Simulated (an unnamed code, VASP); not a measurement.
# Ta2NF2: VASP beside the unnamed code, part 2 of 2

One calculation is typed for both programs; each brings its own data sets. How far apart do they land? The cell is taken from a series of runs on this material, whose earlier steps may have relaxed, scaled, displaced or heated it; both programs get it as it stands.

VASP 6.6.1 and the unnamed code.

So far: Starting point; VASP: single point, PBEsol, pair 1.

## (3) the unnamed code: single point, PBEsol, pair 1

Level of this step: the unnamed code beside VASP: Kohn-Sham DFT, plane waves, PBEsol (unnamed code).

The unnamed code runs on its default PAW (the set named soft_2) files.

The same cell, functional, mesh and smearing now go to the unnamed code, which takes its cutoff from its data sets.

Contents of input.yaml:

```yaml
crystal:
  lattice:
    - [4.882511132, 2.8189191165, 0.0]
    - [0.0, 5.6378382328, 0.0]
    - [0.0, 0.0, 33.2]
  atoms:
    - { symbol: "N", position: [3.645e-07, -3.645e-07, 0.2945784174] }
    - { symbol: "N", position: [0.3333333333, 0.3333333333, 0.3012047151] }
    - { symbol: "N", position: [0.6666663021, 0.6666670312, 0.3078313253] }
    - { symbol: Ta, position: [1.005789381, 0.3217535469, 0.3310790128] }
    - { symbol: Ta, position: [0.3217535469, 0.6724564048, 0.3310790082] }
    - { symbol: Ta, position: [0.6724572821, 1.0057896283, 0.3310790105] }
    - { symbol: Ta, position: [0.3449131198, 0.994210619, 0.2713306304] }
    - { symbol: Ta, position: [0.6608769286, 0.3449131198, 0.2713306258] }
    - { symbol: Ta, position: [0.9942103717, 0.6608760513, 0.2713306281] }
    - { symbol: F, position: [0.3471818097, 0.9930758291, 0.3707334735] }
    - { symbol: F, position: [0.6597420687, 0.3471818097, 0.3707336663] }
    - { symbol: F, position: [0.993076624, 0.65974211, 0.3707335699] }
    - { symbol: F, position: [1.0069241709, 0.319484857, 0.2316759722] }
    - { symbol: F, position: [0.319484857, 0.6735912646, 0.2316761651] }
    - { symbol: F, position: [0.6735912233, 1.006923376, 0.2316760686] }
  periodic: [true, true, false]
kpoints:
  mp_grid: { grid: [9, 9, 1] }
hamiltonian:
  xc: pbesol
scf:
  occupations: { method: methfessel_paxton, width: 0.15 }
output:
  forces: true
  stress: true
  eigenvalues: true
```

Run with:

```console
$ dft run input.yaml --threads 8 --pin off --max-ram 14336MiB --backend cpu --events-out ev --progress --plain --runs-dir out
```

Numbers of over 12 decimals in the logs are rounded to 6 here.

The log of the run:

```text
Warning: the atoms were moved onto the symmetric positions of the space group found under crystal.symmetry.tolerance 1.0e-5 (fractional; no operation is sought that the atoms, as they stand in a round, miss by more than twice it, and no atom is moved by as much as it), and the run uses the moved positions. Before a round's move an operation carried an atom to 7.87e-6 Å from where it should land, the largest such dist [...]
Engine: dft, aarch64-unknown-linux-gnu
Pseudopotentials: kind: paw
Pseudopotential: N, paw, valence charge 5, recommended cutoff 420 eV (normal), N.paw
Pseudopotential: Ta, paw, valence charge 13, recommended cutoff 420 eV (normal), Ta.paw
Pseudopotential: F, paw, valence charge 7, recommended cutoff 420 eV (normal), F.paw
Functional definition: PBEsol
  exchange = pbesol_x
  correlation = pbesol_c
Crystal: 15 atoms, lattice volume = 913.890 Å³
Basis set: ecut = 420 eV, 17871 PW (Γ), exchange–correlation on 80×80×450 points (8 copies of the dense FFT grid, shifted against one another)
Bands: 83, of which v1, the nominal top of the filled ones, is band 68 counted from 1 (67 counted from 0)
Symmetry: 6 space group operations
Space group: P-3 (ITA 147), of the structure as read, at distance tolerance 9.7e-5 Å
k-points: 15 of 81
Non-local potential: N, projectors of the file, l = 0: 2, l = 1: 2, l = 2: 1
Non-local potential: Ta, projectors of the file, l = 0: 3, l = 1: 2, l = 2: 2, l = 3: 1
Non-local potential: F, projectors of the file, l = 0: 2, l = 1: 2, l = 2: 1
PAW form: soft (Blöchl's): semilocal exchange-correlation on the pseudo side does not see the compensation charge
PAW frozen core: N, regenerated for the run's functional, and the local potential with it (the file was generated under x = pbe(κ = 0.804, μ = 0.219515), c = pbe(β = 0.066725))
PAW frozen core: Ta, regenerated for the run's functional, and the local potential with it (the file was generated under x = pbe(κ = 0.804, μ = 0.219515), c = pbe(β = 0.066725))
PAW frozen core: F, regenerated for the run's functional, and the local potential with it (the file was generated under x = pbe(κ = 0.804, μ = 0.219515), c = pbe(β = 0.066725))
PAW one-centre angular grid: N, 110 points (default); XC on 64 Gauss nodes
PAW one-centre angular grid: Ta, 590 points (default); XC on 64 Gauss nodes
PAW one-centre angular grid: F, 110 points (default); XC on 64 Gauss nodes
Initial density: superposition of atomic densities (neutral atoms: chi_scale 0, normalization atom), corrected by the library's trained network
Initial wavefunctions: pseudopotential atomic-orbital guess
Functional: x = pbesol(κ = 0.804, μ = 0.123457), c = pbesol(β = 0.046)
SCF iter   1: F=—  HF=-64784.456891 eV  |F-HF|=—  |Δ(HF+E_count)|=         —  Δρ=7.92e-3  dr2=5.99e-1  ethr=1.77e-3  ⟨swp⟩=11.9  Hψ=8539  notcnv=0
preconditioner: auto → LDOS  [metal: Δε(μ)=0.058 eV  Ē_g=9.105 eV  σ=0.150 eV  W_gap=0.32  n_scr=110 (ndim 8)  ℏωp=10.6 eV  f_vac=0.784  D(μ)=5.47/eV (n_scr^D=10)  β→1.0]
SCF iter   2: F=—  HF=-64784.379119 eV  |F-HF|=—  |Δ(HF+E_count)|=   7.78e-2  S|Δr|=    0.00e0  Δρ=5.96e-3  dr2=2.12e-1  ethr=4.44e-4  ⟨swp⟩=3.3  Hψ=2492  notcnv=0  defer=96
SCF iter   3: F=—  HF=-64784.328541 eV  |F-HF|=—  |Δ(HF+E_count)|=   5.06e-2  S|Δr|=    0.00e0  Δρ=1.46e-3  dr2=1.19e-2  ethr=1.57e-4  ⟨swp⟩=4.0  Hψ=2924  notcnv=0  defer=96
SCF iter   4: F=—  HF=-64784.326691 eV  |F-HF|=—  |Δ(HF+E_count)|=   1.85e-3  S|Δr|=    0.00e0  Δρ=2.01e-4  dr2=4.84e-4  ethr=8.81e-6  ⟨swp⟩=3.7  Hψ=3045  notcnv=0  defer=91
SCF iter   5: F=—  HF=-64784.326633 eV  |F-HF|=—  |Δ(HF+E_count)|=   5.75e-5  S|Δr|=    0.00e0  Δρ=5.61e-5  dr2=2.01e-5  ethr=3.59e-7  ⟨swp⟩=3.2  Hψ=2718  notcnv=0  defer=91
SCF iter   6: F=—  HF=-64784.326610 eV  |F-HF|=—  |Δ(HF+E_count)|=   2.31e-5  S|Δr|=    0.00e0  Δρ=1.30e-5  dr2=1.18e-6  ethr=1.49e-8  ⟨swp⟩=3.8  Hψ=3063  notcnv=0  defer=91
SCF iter   7: F=-64784.326613 eV  HF=-64784.326612 eV  |F-HF|=3.29e-7  |Δ(HF+E_count)|=   2.48e-6  S|Δr|=    0.00e0  Δρ=3.46e-6  dr2=9.74e-8  ethr=7.41e-11  ⟨swp⟩=26.3  Hψ=10128  notcnv=0
SCF 1 converged in 7 iterations: F = -64784.326613 eV  dr2 = 9.74e-8
  greatest PAW one-centre occupation: 1.000 electrons in one spin orbital (limit 2), on the Ta atom at site 8 (counted from 0), in its partial waves of l = 0
SCF converged after 7 iterations
Stability not checked: this state was not tested for a lower state beside it, because cold or Methfessel-Paxton smearing, or corrected tetrahedra, fill the levels in a way that the test cannot read (fill_not_monotonic; see scf.lower_state_search)
Free energy (F): -64784.326613 eV
Harris-Foulkes:  -64784.326612 eV  (|F-HF|=3.29e-7)
Internal energy: -64784.324212 eV  (E = F + TS)
E sigma→0 (E₀):  -64784.326012 eV
Entropy (-TS):   -0.002401 eV (-0.160 meV/atom)
Fermi energy:    -3.584210 eV
--- Per-component energies (eV) ---
  E_band       = -3473.712698
  E_kinetic    = 3849.673525
  E_local      = -396996.279051  (includes V_loc(G=0)·N_el)
  E_nonlocal   = 688.825092
  E_hartree    = 196097.978180
  E_xc         = -1955.772102
  E_vxc        = -2063.971899  (∫ρ·V_xc dr)
  E_paw        = -51168.033503  (= ΣΔE_a)
  E_vpaw       = -1147.924287  (= ΣTr[D̂ρ^β])
  E_aug_tail   = 0.013269  (compensation charges beyond the density's cutoff)
  E_ewald      = 184697.649548
  E_core_change = 1.620831  (= ΣΔE_core)
  E_smearing   = -0.002401  (= −TS)
  E_closure    = 0.000000  (closes the sum)
  Σ components = -64784.326613   (vs F -64784.326613, Δ=0.00e0)
--- Forces (eV/Å), atoms counted from 1 ---
  atom   1  N     -0.00000000    -0.00000000     0.14216633
  atom   2  N      0.00000000     0.00000000     0.00000000
  atom   3  N      0.00000000     0.00000000    -0.14216633
  atom   4  Ta    -0.02330895    -0.62563226     0.48119111
  atom   5  Ta    -0.53015895     0.33300228     0.48119111
  atom   6  Ta     0.55346791     0.29262998     0.48119111
  atom   7  Ta     0.53015895    -0.33300228    -0.48119111
  atom   8  Ta     0.02330895     0.62563226    -0.48119111
  atom   9  Ta    -0.55346791    -0.29262998    -0.48119111
  atom  10  F      0.02126075     0.11409392    -0.05047614
  atom  11  F     -0.10943861    -0.03863462    -0.05047614
  atom  12  F      0.08817786    -0.07545931    -0.05047614
  atom  13  F      0.10943861     0.03863462     0.05047614
  atom  14  F     -0.02126075    -0.11409392     0.05047614
  atom  15  F     -0.08817786     0.07545931     0.05047614
  max |Σ_I F_I| component: 1.18e-16 eV/Å
--- 2D stress c σ (N/m, compression-positive) ---
       -1.181321      -0.000000       0.000000
        0.000000      -1.181321       0.000000
        0.000000       0.000000       0.000000
  P = ½ c Tr σ = -1.1813 N/m
--- Band table (eV; the first three rows and the last of 15) ---
  k-point 0: bands = [... 64 lower, -5.2647, -5.2636, -5.2636, -5.1474, -4.1747, -3.7170, -2.8426, -1.9564 (-1.9564°), ... 11 higher]
  k-point 1: bands = [... 64 lower, -5.4737, -4.8788, -4.7262, -4.4164, -4.0614, -3.4938, -2.9410, -2.2555, ... 11 higher]
  k-point 2: bands = [... 64 lower, -5.6135, -4.4443, -4.1713, -3.8760, -3.6269, -3.0229, -3.0148, -2.5648, ... 11 higher]
  k-point 14: bands = [... 64 lower, -4.3246, -4.3246, -4.0027, -4.0027, -3.7845, -2.4937, -2.4937, -2.4768, ... 11 higher]
  ° read free of the cell's end (the report's vacuum.weakly_bound_levels)
```

It took 9.9 s on 8 threads of Arm Neoverse V2, shared host; peak memory 3.6 GiB.

Reading the cycles: dr2 is the Hartree energy of the density residual (eV), the measure of convergence; HF is the Harris–Foulkes estimate of the energy, which meets the free energy F at convergence.

## (4) Side by side

Known differences besides the potentials themselves: the unnamed code cuts the interaction across the vacuum, VASP repeats the sheet with a dipole correction (LDIPOL); the data sets hold 135 valence electrons in the unnamed code (on its default PAW (the set named soft_2) files) and 123 in VASP; the cutoff is 420 eV in the unnamed code and 520 eV in VASP; the unnamed code makes its cores anew for this functional, VASP keeps those of its PBE data sets. Total energies have different zeros and are not compared.

Forces on 7 of the 15 atoms, those with the largest forces and the largest differences (eV/Å; atoms numbered as in POSCAR):

```
atom         unnamed x, y, z            VASP x, y, z
  N3    0.000, 0.000, -0.142    0.000, 0.000, -0.149
 Ta4   -0.023, -0.626, 0.481   -0.018, -0.637, 0.534
 Ta5    -0.530, 0.333, 0.481    -0.543, 0.334, 0.534
 Ta6     0.553, 0.293, 0.481     0.561, 0.303, 0.534
 Ta7   0.530, -0.333, -0.481   0.543, -0.334, -0.534
 Ta8    0.023, 0.626, -0.481    0.018, 0.637, -0.534
 Ta9  -0.553, -0.293, -0.481  -0.561, -0.303, -0.534
```

The forces differ by 22 meV/Å r.m.s., which is 7.1 % of the r.m.s. force of 0.308 eV/Å (both taken over all components). Where the cell holds vacuum, a pressure given here is an average over it and none of the material.

## (5) What the set-up changes

Further runs change the set-up of one program: the unnamed code's method, potentials or start, or VASP's data sets, cutoff or form of LDA. The table gives that difference for each run.

```
                                      run  r.m.s. force difference (meV/Å)
                                 as above                               22
VASP with the data sets N, Ta_sv_GW and F                               12
```

## (6) the unnamed code: single point, PBEsol, pair 2

A single point takes one fixed geometry, so differences don't come from the geometry; what else differs is listed under the comparison.

The cell is taken from a series of runs on this material, whose earlier steps may have relaxed, scaled, displaced or heated it; both programs get it as it stands.

Contents of input.yaml:

```yaml
crystal:
  lattice:
    - [4.882511132, 2.8189191165, 0.0]
    - [0.0, 5.6378382328, 0.0]
    - [0.0, 0.0, 33.2]
  atoms:
    - { symbol: "N", position: [5.302e-07, -5.302e-07, 0.2915664166] }
    - { symbol: "N", position: [0.3333333333, 0.3333333333, 0.3012046678] }
    - { symbol: "N", position: [0.6666661364, 0.6666671969, 0.3108433735] }
    - { symbol: Ta, position: [1.0084209179, 0.3164900076, 0.3310790138] }
    - { symbol: Ta, position: [0.3164900076, 0.6750881039, 0.3310790071] }
    - { symbol: Ta, position: [0.67508938, 1.0084212775, 0.3310790105] }
    - { symbol: Ta, position: [0.3501766591, 0.9915790821, 0.2713306314] }
    - { symbol: Ta, position: [0.6582452294, 0.3501766591, 0.2713306248] }
    - { symbol: Ta, position: [0.9915787225, 0.6582439533, 0.2713306281] }
    - { symbol: F, position: [0.3534765716, 0.9899284787, 0.3707334297] }
    - { symbol: F, position: [0.6565945242, 0.3534765717, 0.3707337102] }
    - { symbol: F, position: [0.9899296348, 0.6565945843, 0.3707335699] }
    - { symbol: F, position: [1.0100715213, 0.313190095, 0.2316759284] }
    - { symbol: F, position: [0.313190095, 0.6767388091, 0.2316762089] }
    - { symbol: F, position: [0.676738749, 1.0100703652, 0.2316760686] }
  periodic: [true, true, false]
kpoints:
  mp_grid: { grid: [9, 9, 1] }
hamiltonian:
  xc: pbesol
scf:
  occupations: { method: methfessel_paxton, width: 0.15 }
output:
  forces: true
  stress: true
  eigenvalues: true
  write_density: true
  write_potential: true
  elf: true
  volumetric_format: npy
```

The log of the run:

```text
[...]
Crystal: 15 atoms, lattice volume = 913.890 Å³
Basis set: ecut = 420 eV, 17871 PW (Γ), exchange–correlation on 80×80×450 points (8 copies of the dense FFT grid, shifted against one another)
Bands: 83, of which v1, the nominal top of the filled ones, is band 68 counted from 1 (67 counted from 0)
Symmetry: 6 space group operations
[...]
k-point 1: bands = [... 64 lower, -5.5823, -4.9994, -4.8479, -4.5452, -4.0849, -3.5888, -3.2146, -2.2930, ... 11 higher]
  k-point 2: bands = [... 64 lower, -5.6872, -4.5753, -4.3167, -3.9490, -3.7487, -3.2465, -3.0964, -2.6008, ... 11 higher]
  k-point 14: bands = [... 64 lower, -4.5400, -4.5400, -4.0561, -4.0561, -3.7623, -2.5808, -2.5808, -2.5256, ... 11 higher]
  ° read free of the cell's end (the report's vacuum.weakly_bound_levels)
[key lines of the parts left out:]
SCF converged after 8 iterations
Free energy (F): -64784.347963 eV
Fermi energy:    -3.720142 eV
P = ½ c Tr σ = -2.1738 N/m
```

Run time: 15 s. Hardware: 8 threads of Arm Neoverse V2, shared host; peak memory 3.6 GiB.

## (7) VASP: single point, PBEsol, pair 2

The same cell, functional, mesh and smearing now go to VASP, with its own data sets.

Contents of INCAR:

```
SYSTEM = Ta2NF2
PREC = Accurate
ENCUT = 520
EDIFF = 1E-06
NELM = 120
ISMEAR = 1
SIGMA = 0.15
LREAL = .FALSE.
ALGO = Normal
GGA = PS
NBANDS = 76
LASPH = .TRUE.
LORBIT = 11
LWAVE = .FALSE.
LCHARG = .FALSE.
ISIF = 2
LDIPOL = .TRUE.
IDIPOL = 3
DIPOL = 0.5 0.5 0.301
LVHAR = .TRUE.
GGA_COMPAT = .FALSE.
NELMDL = -8
KPAR = 4
```

Contents of POSCAR:

```
Ta2NF2
1.0
    4.8825111320      2.8189191165      0.0000000000
    0.0000000000      5.6378382328      0.0000000000
    0.0000000000      0.0000000000     33.2000000000
N Ta F
3 6 6
Direct
    0.9999994698      0.9999994698      0.2915664166
    0.3333328031      0.3333328031      0.3012048951
    0.6666661364      0.6666661364      0.3108433735
    0.0084212435      0.3164892556      0.3310790862
    0.3164892556      0.6750879102      0.3310790862
    0.6750879102      0.0084212435      0.3310790862
    0.3501763506      0.9915776960      0.2713307039
    0.6582443627      0.3501763506      0.2713307039
    0.9915776960      0.6582443627      0.2713307039
    0.3534757778      0.9899279824      0.3707336457
    0.6565946491      0.3534757778      0.3707336457
    0.9899279824      0.6565946491      0.3707336457
    0.0100709571      0.3131898284      0.2316761444
    0.3131898284      0.6767376238      0.2316761444
    0.6767376238      0.0100709571      0.2316761444
```

Contents of KPOINTS:

```
Automatic mesh
0
Gamma
9 9 1
0 0 0
```

The projector-augmented-wave data sets are N, Ta_pv and F (PBE family, release 64).

Run with:

```console
$ mpirun -np 4 vasp_std
```

The log of the run:

```text
[banner, memory and clock lines left out]
running    4 mpi-ranks, on    1 nodes
[...]
[... a notice as in an earlier step ...]

 LDA part: xc-table for (Slater+PW92), standard interpolation
 POSCAR, INCAR and KPOINTS ok, starting setup
[...]
entering main loop
       N       E                     dE             d eps       ncg     rms          rms(c)
DAV:   1     0.119134486121E+04    0.11913E+04   -0.60313E+04  2872   0.129E+03
DAV:   2     0.286445502696E+01   -0.11885E+04   -0.11593E+04  3168   0.331E+02
DAV:   3    -0.146412790145E+03   -0.14928E+03   -0.14754E+03  2664   0.118E+02
DAV:   4    -0.151508866476E+03   -0.50961E+01   -0.50329E+01  2760   0.231E+01
[...]
DAV:  26    -0.136808865471E+03   -0.67207E-05   -0.27157E-07  1840   0.903E-04    0.234E-04
DAV:  27    -0.136808867279E+03   -0.18076E-05   -0.77642E-08  1832   0.550E-04    0.135E-04
DAV:  28    -0.136808867780E+03   -0.50110E-06   -0.14027E-08  1576   0.328E-04
   1 F= -.13680887E+03 E0= -.13680969E+03  d E =0.247771E-02
```

OUTCAR, selected parts (step 7):

```text
  Total       -3.0070771     -3.0070771      4.1151676     -0.0000001      0.0000000     -0.0000000
  in kB       -5.2718277     -5.2718277      7.2144657     -0.0000002      0.0000000     -0.0000000
  external PRESSURE =      -1.1097299 kB  Pullay stress =       0.0000000 kB

 POSITION                                       TOTAL-FORCE (eV/Angst)
 -----------------------------------------------------------------------------------
      4.88251      8.45675      9.68001        -0.000000     -0.000000      0.581605
      1.62750      2.81891     10.00000        -0.000000     -0.000000     -0.000000
      3.25500      5.63783     10.32000        -0.000000     -0.000000     -0.581605
      0.04112      1.80805     10.99183        -0.178918     -0.847798      0.927616
      1.54526      4.69819     10.99183        -0.644756      0.578847      0.927616
      3.29612      1.95050     10.99183         0.823674      0.268952      0.927616
      1.70974      6.57747      9.00818         0.644756     -0.578847     -0.927616
      3.21389      3.82978      9.00818         0.178918      0.847798     -0.927616
      4.84139      6.50625      9.00818        -0.823674     -0.268952     -0.927616
      1.72585      6.57747     12.30836        -0.049313      0.222542     -0.047922
      3.20583      3.84373     12.30836        -0.168070     -0.153977     -0.047922
      4.83333      6.49230     12.30836         0.217383     -0.068564     -0.047922
      0.04917      1.79410      7.69165         0.168070      0.153977      0.047922
      1.52915      4.69819      7.69165         0.049313     -0.222542      0.047922
      3.30418      1.96445      7.69165        -0.217383      0.068564      0.047922
 -----------------------------------------------------------------------------------
    total drift:                                0.034531      0.059808     -0.024415

  FREE ENERGIE OF THE ION-ELECTRON SYSTEM (eV)
  ---------------------------------------------------
  free  energy   TOTEN  =      -136.8088677798 eV

  energy  without entropy=     -136.8113454853  energy(sigma->0) =     -136.80969368

[... 2 parts as in an earlier step ...]

[... 1 further part left out ...]
[key lines of the parts left out:]
E-fermi :  -1.7327
```

The run ends at a pressure of -0.11 GPa, with forces up to 1.3 eV/Å.

## (8) Differences

What differs besides the data sets and the points named for the pairs above, as far as they apply: the data sets hold 135 valence electrons in the unnamed code (on its default PAW (the set named soft_2) files) and 123 in VASP. Total energies have different zeros and are not compared.

Forces on 7 of the 15 atoms, those with the largest forces and the largest differences (eV/Å; atoms numbered as in POSCAR):

```
atom         unnamed x, y, z            VASP x, y, z
  N3    0.000, 0.000, -0.574    0.000, 0.000, -0.582
 Ta4   -0.188, -0.831, 0.877   -0.179, -0.848, 0.928
 Ta5    -0.626, 0.578, 0.877    -0.645, 0.579, 0.928
 Ta6     0.814, 0.253, 0.877     0.824, 0.269, 0.928
 Ta7   0.626, -0.578, -0.877   0.645, -0.579, -0.928
 Ta8    0.188, 0.831, -0.877    0.179, 0.848, -0.928
 Ta9  -0.814, -0.253, -0.877  -0.824, -0.269, -0.928
```

The forces differ by 21 meV/Å r.m.s., which is 4.4 % of the r.m.s. force of 0.487 eV/Å (both taken over all components). Where the cell holds vacuum, a pressure given here is an average over it and none of the material.

## (9) Summary of results

```yaml
r_m_s_force_difference_single_point_pbesol_pair_1: 7.1 % of the r.m.s. force
r_m_s_force_difference_single_point_pbesol_pair_2: 4.4 % of the r.m.s. force
```

In words: The r.m.s. force difference is 7.1 % of the r.m.s. force (single point, PBEsol, pair 1), beyond the 3 % picked in this series as the mark of a large difference. The data sets hold unlike numbers of valence electrons (135 in the unnamed code and 123 in VASP), so part of the differences may come from the potentials. Single point, PBEsol, pair 1, VASP with the data sets N, Ta_sv_GW and F: r.m.s. force difference goes from 22 to 12 meV/Å. What causes the difference of the single point, PBEsol, pair 2 pair stays open here. Such differences can come from data sets, numerical settings and the points named under the comparisons, not from the functional's error against experiment.

[Lines on the potential files, build, host, timing and source positions are cut from VASP's logs without a mark.]

[Logs are printed without paths, hosts, clocks, repeated set-up lines and the standing remarks that a program may print on its own settings, such as how far it seeks lower states.]

[Hosts, paths, dates, database ids (printed as entryN), source tags and the programs' standing remarks are cut or masked in the printed files.]

[VASP runs that did not converge can be left out without a line of their own.]
